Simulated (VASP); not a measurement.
Computed with PBEsol GGA, VASP's PBE PAW potentials (set 64) (plane waves; VASP 6.6.1).

VASP input:

**POSCAR**
```
NbSi2
1
    4.8062100000     0.0000000000     0.0000000000
   -2.4031050000     4.1623000000     0.0000000000
    0.0000000000     0.0000000000     6.5863600000
Nb Si
3 6
Direct
 -0.0015530000   0.4965990000   0.1681940000
  0.5130220000   0.0074130000   0.5006760000
  0.4948450000   0.4957200000   0.8329620000
  0.8381230000   0.6800890000   0.5008530000
  0.1571920000   0.8407250000   0.8320460000
  0.3117790000   0.1652850000   0.1693620000
  0.1622770000   0.3153830000   0.4971870000
  0.8401970000   0.1589090000   0.8316490000
  0.6841190000   0.8398770000   0.1670720000
```

### INCAR
```
SYSTEM = NbSi2
PREC = Accurate
ENCUT = 150
EDIFF = 1E-6
NELM = 100
ALGO = Normal
LREAL = .FALSE.
LASPH = .TRUE.
ISMEAR = 1
SIGMA = 0.2
GGA = PS
LMAXMIX = 4
LWAVE = .FALSE.
LCHARG = .FALSE.
ISIF = 2
```

### KPOINTS
```
Automatic mesh
0
Gamma
2 2 2
0 0 0
```

POTCAR, in this order: Nb_sv Si (PBE.64 set). Program: vasp_std.

Output

### OSZICAR
```
       N       E                     dE             d eps       ncg     rms          rms(c)
DAV:   1     0.184572339984E+03    0.18457E+03   -0.16499E+04   744   0.651E+02
DAV:   2    -0.576536586828E+02   -0.24223E+03   -0.23508E+03   748   0.222E+02
DAV:   3    -0.755436935042E+02   -0.17890E+02   -0.17631E+02   760   0.484E+01
DAV:   4    -0.761926112673E+02   -0.64892E+00   -0.64750E+00   729   0.971E+00
DAV:   5    -0.762100304597E+02   -0.17419E-01   -0.17405E-01   800   0.152E+00    0.124E+02
DAV:   6    -0.639575379798E+02    0.12252E+02   -0.42793E+01   774   0.277E+01    0.122E+02
DAV:   7    -0.630610116031E+02    0.89653E+00   -0.52801E+00   856   0.109E+01    0.559E+01
DAV:   8    -0.629405270601E+02    0.12048E+00   -0.53707E-01   856   0.315E+00    0.181E+00
DAV:   9    -0.629391290937E+02    0.13980E-02   -0.46675E-02   792   0.804E-01    0.870E-01
DAV:  10    -0.629393771524E+02   -0.24806E-03   -0.36550E-03   776   0.270E-01    0.363E-01
DAV:  11    -0.629395228631E+02   -0.14571E-03   -0.13057E-03   760   0.184E-01    0.748E-02
DAV:  12    -0.629395361100E+02   -0.13247E-04   -0.67169E-05   760   0.341E-02    0.222E-02
DAV:  13    -0.629395329854E+02    0.31246E-05   -0.90284E-06   688   0.137E-02    0.929E-03
DAV:  14    -0.629395315632E+02    0.14222E-05   -0.10728E-06   416   0.554E-03    0.253E-03
DAV:  15    -0.629395311241E+02    0.43915E-06   -0.34135E-07   416   0.214E-03
   1 F= -.62939531E+02 E0= -.62930511E+02  d E =-.270589E-01
```

### OUTCAR
```
------------------------ aborting loop because EDIFF is reached ----------------------------------------
  FORCE on cell =-STRESS in cart. coord.  units (eV):
  Direction    XX          YY          ZZ          XY          YZ          ZX
  --------------------------------------------------------------------------------------
  Total     -137.0994130   -137.6399038   -135.4897914     -0.0997742      0.2116493      0.0448290
  in kB    -1667.1112843  -1673.6835825  -1647.5384916     -1.2132411      2.5736281      0.5451152
  external PRESSURE =   -1662.7777861 kB  Pullay stress =       0.0000000 kB
  volume of cell :      131.76
      direct lattice vectors                 reciprocal lattice vectors
     4.806210000  0.000000000  0.000000000     0.208064150  0.120125892  0.000000000
    -2.403105000  4.162300000  0.000000000     0.000000000  0.240251784  0.000000000
     0.000000000  0.000000000  6.586360000     0.000000000  0.000000000  0.151828931
 POSITION                                       TOTAL-FORCE (eV/Angst)
 -----------------------------------------------------------------------------------
      3.60537      2.06699      1.10779        -0.199536      0.292402     -0.194392
      2.44788      0.03086      3.29763        -0.504384     -0.284103     -0.235619
      1.18706      2.06334      5.48619         0.106501      0.113068      0.032069
      2.39387      2.83073      3.29880         0.248868      0.023058     -0.002889
     -1.26485      3.49935      5.48015         0.104576     -0.044428      0.044589
      1.10128      0.68797      1.11548         0.493169     -0.398016     -0.069845
      0.02204      1.31272      3.27465        -0.112670      0.153177      0.261743
      3.65629      0.66143      5.47754         0.030046      0.035021      0.236382
      1.26971      3.49582      1.10040        -0.166570      0.109820     -0.072038
 -----------------------------------------------------------------------------------
    total drift:                                0.000263      0.001620     -0.000290
  FREE ENERGIE OF THE ION-ELECTRON SYSTEM (eV)
  ---------------------------------------------------
  free  energy   TOTEN  =       -62.9395311241 eV

  energy  without entropy=      -62.9124722309  energy(sigma->0) =      -62.93051149
```
(Selected blocks of OUTCAR.)

The cut-off of 150 eV is far too low for these potentials, so the energy and forces are not converged either. The huge negative pressure is mostly Pulay error, which pulls relaxed volumes low.

The structure comes from a computed database's NbSi2 entry. The cell was not relaxed at this level, atoms are displaced from their ideal sites. The k-mesh is coarse (spacing up to 0.75 per Å, 2π included), so the numbers may not be converged in it. The run is one of a series of settings (ENCUT = 150, SIGMA = 0.2, KPOINTS 2×2×2 Γ-centred mesh against the base run), some of them coarse on purpose. The electron count is odd and the run is not spin-polarised, which forces a metal.
